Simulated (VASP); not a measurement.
# HoTe (F-43m) in VASP: a series of runs

HoTe is run at these levels: PBE+U; tasks: single point.

All numbers are computed with VASP 6.6.1; they aren't measurements. Logs are shortened: lines on timing, memory, paths and dates and some standing lists are left out, and cuts for length are marked.

**1. The cell of the first run**

Symmetry: F-43m, No. 216, cubic system. The conventional cell has a = 6.711 Å, b = 6.711 Å, c = 6.711 Å, α = 90.00°, β = 90.00°, γ = 90.00°. Within 3.8 Å of Ho (site symmetry -43m) lie 4 Te at 2.91 Å. Te (site symmetry -43m) has 4 Ho at 2.91 Å within 3.8 Å.

**2. Single point, PBE+U, collinear spin, ferromagnetic start**

File INCAR:

```
PREC = Accurate
ENCUT = 600
EDIFF = 1E-6
ISMEAR = 0
SIGMA = 0.05
LREAL = F
LASPH = T
NELM = 200
ALGO = Normal
ISIF = 2
LWAVE = F
LCHARG = T
ISPIN = 2
MAGMOM = 3.87 -0.02
LORBIT = 11
LMAXMIX = 6
LDAU = T
LDAUTYPE = 2
LDAUL = 3 -1
LDAUU = 1 0
LDAUJ = 0 0
LDAUPRINT = 1
GGA = PE
LELF = T
LVHAR = T
NBANDS = 24
GGA_COMPAT = F
```

File KPOINTS:

```
regular mesh
0
Gamma
  5 5 5
```

File POSCAR:

```
HoTe
1.0
    0.0000000000      3.3553958400      3.3553958400
    3.3553958400      0.0000000000      3.3553958400
    3.3553958400      3.3553958400      0.0000000000
Ho Te
1 1
Direct
    0.0000000000      0.0000000000      0.0000000000
    0.2500000000      0.2500000000      0.2500000000
```

Potentials or basis: VASP PAW PBE potentials, release 64 (Ho, Te).

Command:

```console
> cat potpaw_PBE.64/Ho/POTCAR potpaw_PBE.64/Te/POTCAR > POTCAR
> mpirun -np 1 vasp_std > vasp.out
```

OUTCAR:

```text
PREC = Accurate
   ENCUT = 600
   EDIFF = 1E-6
   ISMEAR = 0
   LREAL = F
   LASPH = T
   NELM = 200
   ISIF = 2
   ISPIN = 2
   LORBIT = 11
   GGA = PE

 ion  position               nearest neighbor table
   1  0.000  0.000  0.000-   2 2.91   2 2.91   2 2.91   2 2.91
   2  0.250  0.250  0.250-   1 2.91   1 2.91   1 2.91   1 2.91

  LATTYP: Found a face centered cubic cell.
 ALAT       =     6.7107916800

  Lattice vectors:

 A1 = (   0.0000000000,   3.3553958400,   3.3553958400)
 A2 = (   3.3553958400,   0.0000000000,   3.3553958400)
 A3 = (   3.3553958400,   3.3553958400,   0.0000000000)

Analysis of symmetry for initial positions (statically):
=====================================================================
 Subroutine PRICEL returns:
 Original cell was already a primitive cell.

 Routine SETGRP: Setting up the symmetry group for a
 face centered cubic supercell.

 Subroutine GETGRP returns: Found 24 space group operations
 (whereof 24 operations were pure point group operations)
 out of a pool of 48 trial point group operations.

The static configuration has the point symmetry T_d .

Analysis of symmetry for dynamics (positions and initial velocities):
=====================================================================
 Subroutine PRICEL returns:
 Original cell was already a primitive cell.

 Routine SETGRP: Setting up the symmetry group for a
 face centered cubic supercell.

 Subroutine GETGRP returns: Found 24 space group operations
 (whereof 24 operations were pure point group operations)
 out of a pool of 48 trial point group operations.

The dynamic configuration has the point symmetry T_d .

Analysis of structural, dynamic, and magnetic symmetry:
=====================================================================
 Subroutine PRICEL returns:
 Original cell was already a primitive cell.

 Routine SETGRP: Setting up the symmetry group for a
 face centered cubic supercell.

 Subroutine GETGRP returns: Found 24 space group operations
 (whereof 24 operations were pure point group operations)
 out of a pool of 48 trial point group operations.

The overall configuration has the point symmetry T_d .

 Subroutine INISYM returns: Found 24 space group operations
 (whereof 24 operations are pure point group operations),
 and found     1 'primitive' translations

----------------------------------------------------------------------------------------

                                     Primitive cell

  volume of cell :      75.5547

  direct lattice vectors                    reciprocal lattice vectors
     0.000000000  3.355395840  3.355395840    -0.149013715  0.149013715  0.149013715
     3.355395840  0.000000000  3.355395840     0.149013715 -0.149013715  0.149013715
     3.355395840  3.355395840  0.000000000     0.149013715  0.149013715 -0.149013715

  length of vectors
     4.745246304  4.745246304  4.745246304     0.258099326  0.258099326  0.258099326

  position of ions in fractional coordinates (direct lattice)
[... 113 lines left out ...]
  0.9886  0.0000  0.0013 -0.0000 -0.0000 -0.0000  0.0000
  0.0000  0.9852  0.0000  0.0000 -0.0000 -0.0000 -0.0000
  0.0013  0.0000  0.9879 -0.0000  0.0000  0.0000  0.0000
 -0.0000  0.0000 -0.0000  0.9896 -0.0000  0.0000  0.0000
 -0.0000 -0.0000  0.0000 -0.0000  0.9879 -0.0000 -0.0013
 -0.0000 -0.0000  0.0000  0.0000 -0.0000  0.9869  0.0000
  0.0000 -0.0000  0.0000  0.0000 -0.0013  0.0000  0.9886

spin component  2

  0.3703 -0.0000 -0.4721  0.0000 -0.0000 -0.0000 -0.0000
 -0.0000  0.5226  0.0000  0.0000  0.0000 -0.0000 -0.0000
 -0.4721  0.0000  0.6141 -0.0000  0.0000 -0.0000  0.0000
  0.0000  0.0000 -0.0000  0.0046  0.0000 -0.0000 -0.0000
 -0.0000  0.0000  0.0000  0.0000  0.6141 -0.0000  0.4721
 -0.0000 -0.0000 -0.0000 -0.0000 -0.0000  0.9798 -0.0000
 -0.0000 -0.0000  0.0000 -0.0000  0.4721 -0.0000  0.3703

 occupancies and eigenvectors

  o =  0.0046  v =  0.0000  0.0000  0.0000  0.0000  0.0000  0.0000  0.0000  0.0016 -0.0000  0.0013 -0.9972  0.0457  0.0000 -0.0590      0.0000  0.0000  0.0000  0.0000  0.0000  0.0000  0.0000  0.0000  0.0000  0.0000  0.0000  0.0000  0.0000  0.0000
  o =  0.0046  v =  0.0000  0.0000  0.0000  0.0000  0.0000  0.0000  0.0000 -0.0015  0.0000 -0.0012 -0.0747 -0.6107 -0.0000  0.7884      0.0000  0.0000  0.0000  0.0000  0.0000  0.0000  0.0000  0.0000  0.0000  0.0000  0.0000  0.0000  0.0000  0.0000
  o =  0.0046  v =  0.0000  0.0000  0.0000  0.0000  0.0000  0.0000  0.0000  0.7906  0.0000  0.6124  0.0019 -0.0013  0.0000  0.0016      0.0000  0.0000  0.0000  0.0000  0.0000  0.0000  0.0000  0.0000  0.0000  0.0000  0.0000  0.0000  0.0000  0.0000
  o =  0.5226  v =  0.0000  0.0000  0.0000  0.0000  0.0000  0.0000  0.0000 -0.0000  1.0000 -0.0000 -0.0000 -0.0000 -0.0000 -0.0000      0.0000  0.0000  0.0000  0.0000  0.0000  0.0000  0.0000  0.0000  0.0000  0.0000  0.0000  0.0000  0.0000  0.0000
  o =  0.9798  v =  0.0000  0.0000  0.0000  0.0000  0.0000  0.0000  0.0000  0.6124  0.0000 -0.7906  0.0000 -0.0000  0.0000 -0.0000      0.0000  0.0000  0.0000  0.0000  0.0000  0.0000  0.0000  0.0000  0.0000  0.0000  0.0000  0.0000  0.0000  0.0000
  o =  0.9798  v =  0.0000  0.0000  0.0000  0.0000  0.0000  0.0000  0.0000 -0.0000 -0.0000  0.0000  0.0000 -0.7582 -0.2831 -0.5873      0.0000  0.0000  0.0000  0.0000  0.0000  0.0000  0.0000  0.0000  0.0000  0.0000  0.0000  0.0000  0.0000  0.0000
  o =  0.9798  v =  0.0000  0.0000  0.0000  0.0000  0.0000  0.0000  0.0000  0.0000 -0.0000 -0.0000 -0.0000  0.2238 -0.9591  0.1734      0.0000  0.0000  0.0000  0.0000  0.0000  0.0000  0.0000  0.0000  0.0000  0.0000  0.0000  0.0000  0.0000  0.0000
  o =  0.9852  v =  0.0000 -1.0000 -0.0000  0.0000 -0.0000  0.0000  0.0000  0.0000  0.0000  0.0000  0.0000  0.0000  0.0000  0.0000      0.0000  0.0000  0.0000  0.0000  0.0000  0.0000  0.0000  0.0000  0.0000  0.0000  0.0000  0.0000  0.0000  0.0000
  o =  0.9869  v =  0.0635  0.0000 -0.0820 -0.0000  0.4946 -0.7732  0.3831  0.0000  0.0000  0.0000  0.0000  0.0000  0.0000  0.0000      0.0000  0.0000  0.0000  0.0000  0.0000  0.0000  0.0000  0.0000  0.0000  0.0000  0.0000  0.0000  0.0000  0.0000
  o =  0.9869  v =  0.6089  0.0000 -0.7861 -0.0000 -0.0362  0.0962 -0.0281  0.0000  0.0000  0.0000  0.0000  0.0000  0.0000  0.0000      0.0000  0.0000  0.0000  0.0000  0.0000  0.0000  0.0000  0.0000  0.0000  0.0000  0.0000  0.0000  0.0000  0.0000
  o =  0.9869  v = -0.0152 -0.0000  0.0196  0.0000  0.6157  0.6268  0.4769  0.0000  0.0000  0.0000  0.0000  0.0000  0.0000  0.0000      0.0000  0.0000  0.0000  0.0000  0.0000  0.0000  0.0000  0.0000  0.0000  0.0000  0.0000  0.0000  0.0000  0.0000
  o =  0.9896  v =  0.0000  0.0000 -0.0000  0.9455  0.1994 -0.0000 -0.2575  0.0000  0.0000  0.0000  0.0000  0.0000  0.0000  0.0000      0.0000  0.0000  0.0000  0.0000  0.0000  0.0000  0.0000  0.0000  0.0000  0.0000  0.0000  0.0000  0.0000  0.0000
  o =  0.9896  v =  0.7906 -0.0000  0.6124 -0.0000 -0.0000  0.0000  0.0000  0.0000  0.0000  0.0000  0.0000  0.0000  0.0000  0.0000      0.0000  0.0000  0.0000  0.0000  0.0000  0.0000  0.0000  0.0000  0.0000  0.0000  0.0000  0.0000  0.0000  0.0000
  o =  0.9896  v =  0.0000  0.0000 -0.0000  0.3257 -0.5790 -0.0000  0.7475  0.0000  0.0000  0.0000  0.0000  0.0000  0.0000  0.0000      0.0000  0.0000  0.0000  0.0000  0.0000  0.0000  0.0000  0.0000  0.0000  0.0000  0.0000  0.0000  0.0000  0.0000

 number of electron      26.9999993 magnetization       3.2897736

 Free energy of the ion-electron system (eV)
  ---------------------------------------------------
  ext. energy  EPLUGINS =         0.00000000
  ---------------------------------------------------
  free energy    TOTEN  =       -11.25732504 eV

  energy without entropy =      -11.25033181  energy(sigma->0) =      -11.25382843

 E-fermi :   4.0539     XC(G=0):  -8.6257

 val. band max:        4.0448175966   @ k =   0.4000   0.0000   0.0000
 cond. band min:       4.0809997217   @ k =   0.4000   0.4000   0.0000
 fundamental gap:      0.0361821252
 Fermi energy:         4.0538751108

 spin component 1

 k-point     1 :       0.0000    0.0000    0.0000
  band No.  band energies     occupation
      1     -44.8936      1.00000
      2     -19.9520      1.00000
      3     -19.9520      1.00000
      4     -19.9520      1.00000
      5      -8.2997      1.00000
      6      -0.3217      1.00000
[... 259 lines left out ...]
     23      10.7345      0.00000
     24      11.9001      0.00000
 Fermi energy:         4.0538751108

 spin component 2

 k-point     1 :       0.0000    0.0000    0.0000
  band No.  band energies     occupation
      1     -43.3631      1.00000
      2     -18.8946      1.00000
      3     -18.8946      1.00000
      4     -18.8946      1.00000
      5      -8.3044      1.00000
      6       0.5162      1.00000
[... 259 lines left out ...]
     23      10.8665      0.00000
     24      11.9987      0.00000

------------------------ aborting loop because EDIFF is reached ----------------------------------------

  FORCE on cell =-STRESS in cart. coord.  units (eV):
  Direction    XX          YY          ZZ          XY          YZ          ZX
  --------------------------------------------------------------------------------------
  -------------------------------------------------------------------------------------
  Total        2.5376644      2.5376644      2.5376644      0.0000000     -0.0000000      0.0000000
  in kB       53.8125387     53.8125387     53.8125387      0.0000000     -0.0000000      0.0000000
  external PRESSURE =      53.8125387 kB  Pullay stress =       0.0000000 kB

 VOLUME and BASIS-vectors are now :
 -----------------------------------------------------------------------------
  energy-cutoff  :      600.00
  volume of cell :       75.55
      direct lattice vectors                 reciprocal lattice vectors
     0.000000000  3.355395840  3.355395840    -0.149013715  0.149013715  0.149013715
     3.355395840  0.000000000  3.355395840     0.149013715 -0.149013715  0.149013715
     3.355395840  3.355395840  0.000000000     0.149013715  0.149013715 -0.149013715

 POSITION                                       TOTAL-FORCE (eV/Angst)
 -----------------------------------------------------------------------------------
      0.00000      0.00000      0.00000        -0.000000     -0.000000      0.000000
      1.67770      1.67770      1.67770         0.000000      0.000000     -0.000000
 -----------------------------------------------------------------------------------
    total drift:                               -0.000000     -0.000000     -0.000000

  FREE ENERGIE OF THE ION-ELECTRON SYSTEM (eV)
  ---------------------------------------------------
  free  energy   TOTEN  =       -11.2573250444 eV

  energy  without entropy=      -11.2503318120  energy(sigma->0) =      -11.25382843

 total charge

# of ion       s       p       d       f       tot
--------------------------------------------------
    1        2.065   5.748   0.403  10.384  18.599
    2        1.342   2.214   0.022   0.000   3.577
--------------------------------------------------
tot          3.407   7.961   0.424  10.384  22.177

 magnetization (x)

# of ion       s       p       d       f       tot
--------------------------------------------------
    1        0.002  -0.031  -0.015   3.436   3.391
    2       -0.003  -0.011  -0.005   0.000  -0.018
--------------------------------------------------
tot         -0.001  -0.042  -0.020   3.436   3.373
```

Wall time 2.3 min (1 thread of Intel Xeon 8481C, shared host); peak memory 0.31 GiB.

What came out:

* Free energy: -11.2573 eV
* Pressure: 5.4 GPa
* Net moment: 3.29 μB per cell
* Site moments: Ho +3.39; Te -0.02 μB
* Valence electrons inside the program's atomic spheres: Ho 18.60; Te 3.58

Levels at points of the mesh, in eV from the Fermi level:
Spin up:
```csv
k point,band 11,band 12,band 13,band 14,band 15,band 16,band 17,band 18,band 19,band 20
"(0.00, 0.00, 0.00)",-3.40,-3.40,-3.19,-3.19,-3.19,0.41,1.48,1.48,4.58,4.58
```
Spin down:
| k point | band 9 | band 10 | band 11 | band 12 | band 13 | band 14 | band 15 | band 16 |
| --- | --- | --- | --- | --- | --- | --- | --- | --- |
| (0.00, 0.00, 0.00) | -1.50 | -1.50 | -1.50 | -0.42 | 0.32 | 0.32 | 0.32 | 0.73 |

Eigenvalues of the final occupation matrices:
```tsv
site	spin	trace	eigenvalues
site 1 f	1	6.91	0.99 0.99 0.99 0.99 0.99 0.99 0.99
site 1 f	2	3.48	0.00 0.00 0.00 0.52 0.98 0.98 0.98
```

Caveat: the magnetic or orbital state may not be the lowest; the cell stands under pressure; spin-orbit coupling is left out, which moves the levels of the heavy elements.

**3. Single point, PBE+U, collinear spin, ferromagnetic start**

File INCAR:

```
PREC     = Accurate       # precision mode
ENCUT    = 600            # plane-wave cutoff, eV
EDIFF    = 1E-6           # SCF threshold, eV
ISMEAR   = 0              # smearing method
SIGMA    = 0.05           # smearing width, eV
LREAL    = F              # projectors in reciprocal space
LASPH    = T              # aspherical terms in the spheres
NELM     = 200            # most SCF steps
ALGO     = Normal         # electronic algorithm
ISIF     = 2              # what is computed and relaxed
LWAVE    = F              # write WAVECAR
LCHARG   = T              # write CHGCAR
ISPIN    = 2              # spin polarisation
MAGMOM   = 3.59 -0.02     # initial moments
LORBIT   = 11             # projections on sites
LMAXMIX  = 6              # l up to which the mixer works
LDAU     = T              # DFT+U
LDAUTYPE = 2            
LDAUL    = 3 -1           # shell
LDAUU    = 1 0            # U, eV
LDAUJ    = 0 0          
LDAUPRINT= 1            
GGA      = PE             # functional
LELF     = T              # ELF
LVHAR    = T            
NBANDS   = 24             # bands
GGA_COMPAT= F
```

File KPOINTS:

```
Automatic mesh
0
Gamma
  5 5 5
```

POSCAR is that of step 2.

Potentials or basis: VASP PAW PBE potentials, release 64 (Ho, Te).

Command:

```console
> cat potpaw_PBE.64/Ho/POTCAR potpaw_PBE.64/Te/POTCAR > POTCAR
> mpirun -np 1 vasp_std > vasp.out
```

Run time: 2.6 min. Hardware: 1 thread of Intel Xeon (Emerald Rapids), shared host; peak memory 0.31 GiB.

It converged, with:

| Quantity | Value |
| --- | --- |
| Free energy | -11.2573 eV |
| Pressure | 5.4 GPa |
| Net moment | 3.29 μB per cell |
| Site moments | Ho +3.39; Te -0.02 μB |
| Valence electrons inside the program's atomic spheres | Ho 18.60; Te 3.58 |

Levels at points of the mesh, in eV from the Fermi level:
Spin up:
| k point | band 12 | band 13 | band 14 | band 15 | band 16 | band 17 | band 18 | band 19 |
| --- | --- | --- | --- | --- | --- | --- | --- | --- |
| (0.00, 0.00, 0.00) | -3.40 | -3.20 | -3.20 | -3.20 | 0.40 | 1.48 | 1.48 | 4.58 |
Spin down:
| k point | band 8 | band 9 | band 10 | band 11 | band 12 | band 13 | band 14 | band 15 | band 16 | band 17 |
| --- | --- | --- | --- | --- | --- | --- | --- | --- | --- | --- |
| (0.00, 0.00, 0.00) | -3.54 | -1.50 | -1.50 | -1.50 | -0.42 | 0.31 | 0.31 | 0.32 | 0.73 | 1.80 |

Eigenvalues of the final occupation matrices:
```
    site  spin  trace                         eigenvalues
site 1 f     1   6.91  0.99 0.99 0.99 0.99 0.99 0.99 0.99
site 1 f     2   3.48  0.00 0.00 0.00 0.52 0.98 0.98 0.98
```

Caveat: the magnetic or orbital state may not be the lowest; the cell stands under pressure; spin-orbit coupling is left out, which moves the levels of the heavy elements. The state reached can hang on the start; a lower one may exist.
